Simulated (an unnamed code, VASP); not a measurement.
# Cross-check of HfAs2SeS between VASP and the unnamed code, part 2 of 2

Aim: how closely do two programs agree when they are given the same cell, functional and k mesh? Of the first pair: The structure shown is the start of the unnamed-code relaxation below; VASP solves that cell, so the two are compared at the walk's first step.

VASP 6.6.1 and the unnamed code.

So far: Set-up; the unnamed code: relaxation, PBE with D3(BJ); VASP: single point, PBE with D3(BJ), start cell, pair 1.

## 4. Side by side

Known differences besides the potentials themselves: the unnamed code cuts the interaction across the vacuum, VASP repeats the sheet with a dipole correction (LDIPOL); the data sets hold 78 valence electrons in the unnamed code (on its PAW soft_1 files) and 32 in VASP; the cutoff is 420 eV in the unnamed code and 400 eV in VASP. Total energies have different zeros and are not compared.

Forces (eV/Å; atoms numbered as in POSCAR):

```csv
atom,"unnamed code x, y, z","VASP x, y, z"
Hf1,"0.000, 0.000, 1.997","0.000, 0.000, 2.011"
S2,"0.000, 0.000, -0.554","0.000, 0.000, -0.614"
Se3,"0.000, 0.000, -1.351","0.000, 0.000, -1.307"
As4,"0.000, 0.000, -0.356","0.000, 0.000, -0.288"
As5,"0.000, 0.000, 0.265","0.000, 0.000, 0.197"
```

The forces differ by 31 meV/Å r.m.s., which is 4.9 % of the r.m.s. force of 0.646 eV/Å (both taken over all components). Where the cell holds vacuum, a pressure given here is an average over it and none of the material.

## 5. The unnamed code: relaxation, PBE with D3(BJ)

This run makes the geometry at which the two programs are then compared.

The structure compared here is the end of the unnamed-code relaxation.

This is the run of step 2 again, met here at its other cell.

## 6. VASP: single point, PBE with D3(BJ), relaxed cell, pair 2

The same cell, functional, mesh and smearing now go to VASP, with its own data sets.

The input, INCAR:

```
SYSTEM = HfAs2SeS
PREC = Accurate
ENCUT = 400
EDIFF = 1E-06
NELM = 120
ISMEAR = -1
SIGMA = 0.02
LREAL = .FALSE.
ALGO = Normal
GGA = PE
IVDW = 12
NBANDS = 22
LASPH = .TRUE.
LORBIT = 11
LWAVE = .FALSE.
LCHARG = .FALSE.
ISIF = 2
LDIPOL = .TRUE.
IDIPOL = 3
DIPOL = 0.5 0.5 0.497
LVHAR = .TRUE.
GGA_COMPAT = .FALSE.
EFERMI = MIDGAP
NELMDL = -8
KPAR = 2
```

The input, POSCAR:

```
HfAs2SeS
1.0
    3.6344934715      0.0000000000      0.0000000000
   -1.8172467358      3.1475636762      0.0000000000
    0.0000000000      0.0000000000     42.3000000000
Hf S Se As
1 1 1 2
Direct
    0.0000000000      0.0000000000      0.4501222744
    0.3333333333      0.6666666667      0.4838163793
    0.6666666667      0.3333333333      0.4111946850
    0.3333333333      0.6666666667      0.5857244648
    0.6666666667      0.3333333333      0.5531847497
```

The input, KPOINTS:

```
Automatic mesh
0
Gamma
6 6 1
0 0 0
```

PAW data sets: Hf_pv, S, Se and As (PBE family, release 64).

On the command line:

```bash
mpirun -np 2 vasp_std
```

Numbers of over 12 decimals in the logs are rounded to 6 here.

Log:

```text
[... set-up lines as in an earlier step ...]
 entering main loop
       N       E                     dE             d eps       ncg     rms          rms(c)
DAV:   1     0.170909717813E+03    0.17091E+03   -0.10915E+04   396   0.843E+02
DAV:   2    -0.110294666150E+02   -0.18194E+03   -0.17742E+03   482   0.169E+02
DAV:   3    -0.321406902618E+02   -0.21111E+02   -0.20939E+02   374   0.626E+01
DAV:   4    -0.327326190750E+02   -0.59193E+00   -0.58716E+00   402   0.126E+01
[...]
DAV:  25    -0.311711851645E+02   -0.47080E-05   -0.86636E-08   190   0.999E-04    0.368E-04
DAV:  26    -0.311711868487E+02   -0.16842E-05   -0.48493E-08   196   0.636E-04    0.676E-04
DAV:  27    -0.311711875573E+02   -0.70853E-06   -0.11162E-08   172   0.337E-04
   1 F= -.32618824E+02 E0= -.32618818E+02  d E =-.121042E-04
```

Hardware: 2 MPI ranks of Intel Xeon Platinum 8375C at 2.90GHz (Ice Lake), shared host.

Parts of OUTCAR (step 6):

```text
 Edisp (eV)   -1.44764

  Total      -0.11886    -0.11886    -0.06790     0.00000     0.00000    -0.00000
  in kB      -0.39353    -0.39353    -0.22481     0.00000     0.00000    -0.00000
  external pressure =       -0.34 kB  Pullay stress =        0.00 kB

 POSITION                                       TOTAL-FORCE (eV/Angst)
 -----------------------------------------------------------------------------------
      0.00000      0.00000     19.04017        -0.000000     -0.000000      0.010447
     -0.00000      2.09838     20.46543         0.000000     -0.000000     -0.055348
      1.81725      1.04919     17.39354         0.000000      0.000000      0.044349
     -0.00000      2.09838     24.77614        -0.000000      0.000000      0.081482
      1.81725      1.04919     23.39971        -0.000000     -0.000000     -0.080929
 -----------------------------------------------------------------------------------
    total drift:                               -0.000000     -0.000000      0.000201

  FREE ENERGIE OF THE ION-ELECTRON SYSTEM (eV)
  ---------------------------------------------------
  free  energy   TOTEN  =       -32.6188238206 eV

  energy  without entropy=      -32.6188117163  energy(sigma->0) =      -32.61881777

[... 1 part as in an earlier step ...]

[... 2 further parts left out ...]
[key lines of the parts left out:]
E-fermi :  -3.0642
```

## 7. Side by side

What differs besides the data sets and the points named for the pairs above, as far as they apply: the data sets hold 78 valence electrons in the unnamed code (on its PAW soft_1 files) and 32 in VASP. Total energies have different zeros and are not compared.

The two programs side by side:

```csv
quantity,unnamed code,VASP,difference
gap on the k mesh (eV),0.363,0.362,+0.001
```

Forces (eV/Å; atoms numbered as in POSCAR):

```csv
atom,"unnamed code x, y, z","VASP x, y, z"
Hf1,"0.000, 0.000, 0.000","0.000, 0.000, 0.010"
S2,"0.000, 0.000, 0.002","0.000, 0.000, -0.055"
Se3,"0.000, 0.000, -0.001","0.000, 0.000, 0.044"
As4,"0.000, 0.000, 0.000","0.000, 0.000, 0.081"
As5,"0.000, 0.000, 0.000","0.000, 0.000, -0.081"
```

The forces differ by 35 meV/Å r.m.s., where the r.m.s. force is 0.001 eV/Å in the unnamed code and 0.035 eV/Å in VASP: the atoms lie near their places of rest in the unnamed code, so a percentage would say little (all taken over all components). A gap on the mesh is an upper bound, since the band edges may lie between its points; neither run holds spin-orbit coupling, which can move the band edges of a compound of Hf. Where the cell holds vacuum, a pressure given here is an average over it and none of the material.

## 8. Outcome

- r.m.s. force difference (single point, PBE with D3(BJ), start cell, pair 1): 4.9 % of the r.m.s. force
- r.m.s. force difference (single point, PBE with D3(BJ), relaxed cell, pair 2): 35 meV/Å

**Reading.** The r.m.s. force difference is 35 meV/Å (single point, PBE with D3(BJ), relaxed cell, pair 2), beyond the 12 meV/Å picked in this series as the mark of a large difference. The data sets hold unlike numbers of valence electrons (78 in the unnamed code and 32 in VASP), so part of the differences may come from the potentials. What causes the difference of the single point, PBE with D3(BJ), start cell, pair 1 pair stays open here. What causes the difference of the single point, PBE with D3(BJ), relaxed cell, pair 2 pair stays open here. Such differences can come from data sets, numerical settings and the points named under the comparisons, not from the functional's error against experiment.

[Lines on the potential files, build, host, timing and source positions are cut from VASP's logs without a mark.]

[Logs are printed without paths, hosts, clocks, repeated set-up lines and the standing remarks that a program may print on its own settings, such as how far it seeks lower states.]

[Hosts, paths, dates, database ids (printed as entryN), source tags and the programs' standing remarks are cut or masked in the printed files.]

[VASP runs that did not converge can be left out without a line of their own.]
